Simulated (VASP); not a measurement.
A cell of Nb (bcc) near equilibrium:

```
CELL_PARAMETERS angstrom
     -1.65270     1.65270     1.65270
      1.65270    -1.65270     1.65270
      1.65270     1.65270    -1.65270
ATOMIC_POSITIONS crystal
  Nb 0.00000 0.00000 0.00000
```

Calculation: PBE GGA, VASP's PBE PAW potentials (set 64) (plane waves; VASP).

```json
[
 {"run": "as it is", "ΔE (meV/atom)": "0.0", "σxx": "0.49", "σyy": "0.49", "σzz": "0.49", "largest shear component, with its sign (GPa)": "0.00", "largest force (eV/Å)": "0.000"},
 {"run": "after one change", "ΔE (meV/atom)": "0.8", "σxx": "1.13", "σyy": "1.74", "σzz": "1.13", "largest shear component, with its sign (GPa)": "0.00", "largest force (eV/Å)": "0.000"}
]
```
Stress is in GPa, positive when the cell is compressed.

Question: Name the change that produced these shifts.
(A) uniaxial strain of -0.5 % along y
(B) isotropic strain of -1.0 %
(C) uniaxial strain of -2.0 % along x
(D) isotropic strain of +1.5 %

Answer: A, uniaxial strain of -0.5 % along y

The compound is Nb in the bcc structure.
